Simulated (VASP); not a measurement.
Crystal: Sn2C.

```
Sn C
1.0
    -3.43207    3.43207    2.88786
     3.43207   -3.43207    2.88786
     3.43207    3.43207   -2.88786
Sn C
4 2
Direct
  0.66610 0.16610 0.83220
  0.16610 0.33390 0.50000
  0.33390 0.83390 0.16780
  0.83390 0.66610 0.50000
  0.25000 0.25000 0.00000
  0.75000 0.75000 0.00000
```

The cell was built by a generator and needn't be a form met in nature.

```yaml
Program: VASP 6.6.1
Task: relaxation of cell and atoms
Functional: PBE
Potentials_or_basis: VASP PAW PBE potentials, release 64 (Sn_d, C)
Cutoff: 520 eV
k_mesh: 4 × 4 × 4
Occupations: gaussian, width 0.15 eV
Spin: no spin polarisation
```

At the start: pressure -7.1 GPa; volume 22.68 Å³/atom.

Task: Where does the relaxation end?

Result: Over 14 steps the energy falls by 168.6 meV/atom and the volume is 19.71 Å³/atom (-13.1 %); space group I4/mcm (No. 140, to 0.05 Å).

Step by step:
```csv
step,energy change (eV),largest force (eV/Å),pressure (GPa),volume (Å³)
1,0.0000,0.3733,-7.06,136.07
2,-0.5702,0.2421,0.29,117.28
3,-0.5720,0.2273,0.73,116.56
4,-0.6350,0.2264,0.62,116.80
5,-0.7008,0.2068,0.84,117.09
6,-0.8633,0.3360,-0.21,116.96
7,-0.2049,0.2121,6.01,114.10
8,-0.8906,0.4289,0.07,116.79
9,-0.8377,0.4126,2.02,115.76
10,-0.9150,0.4622,0.44,116.55
11,-0.9139,0.4217,1.21,116.34
12,-0.9451,0.2092,-1.51,121.52
13,-0.9504,0.3122,-1.24,119.93
14,-1.0119,0.0231,0.36,118.29
```

Final structure:
```
Sn C
1.0
    -2.96860    2.96860    3.35566
     2.96860   -2.96860    3.35566
     2.96860    2.96860   -3.35566
Sn C
4 2
Direct
  0.69314 0.19314 0.88627
  0.19314 0.30686 0.50000
  0.30686 0.80686 0.11373
  0.80686 0.69314 0.50000
  0.25000 0.25000 0.00000
  0.75000 0.75000 0.00000
```

Caveat: the relaxation stopped at a loose force limit of 0.08 eV/Å, so its end isn't a converged minimum.

The PBE cell relaxation behind this (6 atoms in its input) took 5.3 min (wall time) on one MPI rank of Intel Xeon Platinum 8488C (Sapphire Rapids). Launch command: `mpirun -np 1 vasp_std > vasp.out`. The host was shared with other jobs.
